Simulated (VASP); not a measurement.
**CsClO2: electric field gradients with revTPSS+D3**

CsClO2:

```
CELL_PARAMETERS angstrom
3.38418 -3.42215 0.00000
3.38418 3.42215 0.00000
0.00000 0.00000 8.57359
ATOMIC_POSITIONS crystal
Cs 0.50000 0.50000 0.00000
Cs 0.50000 0.50000 0.50000
Cl 0.02418 0.97582 0.75000
Cl 0.97582 0.02418 0.25000
O 0.34876 0.03499 0.75000
O 0.96501 0.65124 0.75000
O 0.03499 0.34876 0.25000
O 0.65124 0.96501 0.25000
```

The cell comes from a database or a generator and needn't be the stable form of this composition.

| Item | Value |
| --- | --- |
| Program | VASP 6.6.1 |
| Task | electric field gradients |
| Functional | revTPSS |
| Dispersion | D3 |
| Potentials or basis | VASP PAW PBE potentials, release 64 (Cs_sv, Cl, O) |
| Cutoff | 520 eV |
| k mesh | 6 × 6 × 3 |
| Occupations | gaussian, width 0.01 eV |
| Spin | no spin polarisation |
| Further INCAR settings | ALGO = Normal; EDIFF = 1e-08 |

```yaml
Pressure: -1.2 GPa
Largest_force: 0.227 eV/Å
Band_gap_on_the_k_mesh: 2.70 eV, indirect (least direct gap 2.97 eV)
Dispersion_energy_per_atom: -0.268 eV
```

Forces on the atoms (eV/Å):
```
Cs   0.000  0.000  0.000
Cs   0.000  0.000  0.000
Cl   0.000  0.227  0.000
Cl   0.000 -0.227  0.000
O    0.040 -0.112  0.000
O   -0.040 -0.112  0.000
O    0.040  0.112  0.000
O   -0.040  0.112  0.000
```

Stress tensor (GPa, compression positive):
```
-1.03  0.00  0.00
 0.00 -1.18  0.00
 0.00  0.00 -1.27
```

Levels at points of the mesh, in eV from the valence-band top:
| k point | band 26 | band 27 | band 28 | band 29 | band 30 | band 31 |
| --- | --- | --- | --- | --- | --- | --- |
| (0.00, 0.00, 0.00) | -2.29 | -0.19 | 0.00 | 3.48 | 4.54 | 4.60 |
| (0.50, 0.00, 0.00) | -2.17 | -0.36 | -0.23 | 2.93 | 3.43 | 4.39 |
| (0.50, 0.50, 0.00) | -2.14 | -0.50 | -0.27 | 2.70 | 3.12 | 3.19 |

Electric field gradients, principal values (V/Å²):
```csv
atom,Vxx,Vyy,Vzz
1 Cs,-5.941,-32.788,38.729
2 Cs,-5.941,-32.788,38.729
3 Cl,121.384,361.443,-482.827
4 Cl,121.384,361.443,-482.827
5 O,-73.999,-178.230,252.228
6 O,-73.999,-178.230,252.228
7 O,-73.999,-178.230,252.228
8 O,-73.999,-178.230,252.228
```

Wall time 7.3 min on 1 thread of Intel(R) Xeon(R) Platinum 8488C (Sapphire Rapids) (shared host), peak memory 0.39 GiB.

Caveat: the PAW data sets were made with another functional, which shifts forces and pressure a little; spin-orbit coupling is left out, which moves the levels of the heavy elements; an odd mesh through Γ misses points on the zone boundary, where band edges often lie.
